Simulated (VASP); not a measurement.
Here is the system:

```xyz
54
Lattice="0.0000 8.9883 8.9883 8.9883 0.0000 8.9883 8.9883 8.9883 0.0000" Properties=species:S:1:pos:R:3 pbc="T T T"
Mg     0.0000     0.0000     0.0000
Mg     2.9961     2.9961     0.0000
Mg     5.9922     5.9922     0.0000
Mg     2.9961     0.0000     2.9961
Mg     5.9922     2.9961     2.9961
Mg     8.9883     5.9922     2.9961
Mg     5.9922     0.0000     5.9922
Mg     8.9883     2.9961     5.9922
Mg    11.9844     5.9922     5.9922
Mg     0.0000     2.9961     2.9961
Mg     2.9961     5.9922     2.9961
Mg     5.9922     8.9883     2.9961
Mg     2.9961     2.9961     5.9922
Mg     5.9922     5.9922     5.9922
Mg     8.9883     8.9883     5.9922
Mg     5.9922     2.9961     8.9883
Mg     8.9883     5.9922     8.9883
Mg    11.9844     8.9883     8.9883
Mg     0.0000     5.9922     5.9922
Mg     2.9961     8.9883     5.9922
Mg     5.9922    11.9844     5.9922
Mg     2.9961     5.9922     8.9883
Mg     5.9922     8.9883     8.9883
Mg     8.9883    11.9844     8.9883
Mg     5.9922     5.9922    11.9844
Mg     8.9883     8.9883    11.9844
Mg    11.9844    11.9844    11.9844
Se     1.4980     1.4980     1.4980
Se     4.4942     4.4942     1.4980
Se     7.4902     7.4902     1.4980
Se     4.4942     1.4980     4.4942
Se     7.4903     4.4942     4.4942
Se    10.4864     7.4902     4.4942
Se     7.4902     1.4980     7.4902
Se    10.4864     4.4942     7.4902
Se    13.4825     7.4902     7.4902
Se     1.4980     4.4942     4.4942
Se     4.4942     7.4903     4.4942
Se     7.4902    10.4864     4.4942
Se     4.4942     4.4942     7.4903
Se     7.4903     7.4903     7.4903
Se    10.4864    10.4864     7.4903
Se     7.4902     4.4942    10.4864
Se    10.4864     7.4903    10.4864
Se    13.4825    10.4864    10.4864
Se     1.4980     7.4902     7.4902
Se     4.4942    10.4864     7.4902
Se     7.4902    13.4825     7.4902
Se     4.4942     7.4902    10.4864
Se     7.4903    10.4864    10.4864
Se    10.4864    13.4825    10.4864
Se     7.4902     7.4902    13.4825
Se    10.4864    10.4864    13.4825
Se    13.4825    13.4825    13.4825
```

Calculation: PBE GGA, VASP's PBE PAW potentials (set 64) (plane waves; VASP). Numerical set-up: PREC = Normal, LREAL = Auto, EDIFF = 1E-5, 400 eV cut-off, 1×1×1 Γ-centred mesh, Gaussian smearing of 0.050 eV, potentials Mg Se.

The supercell is sampled at Γ alone, which is coarse: total energies, pressure and levels can be off, energies of defects by several tenths of an eV.

**Question.** Estimate the energy per atom (σ→0).

**Answer.** 
- energy per atom (σ→0) = -357.2 kJ/mol of atoms

Total energies compare only between runs with the same potentials, cut-off and functional.

The cell is a supercell, built from a database entry that may be metastable or hypothetical.
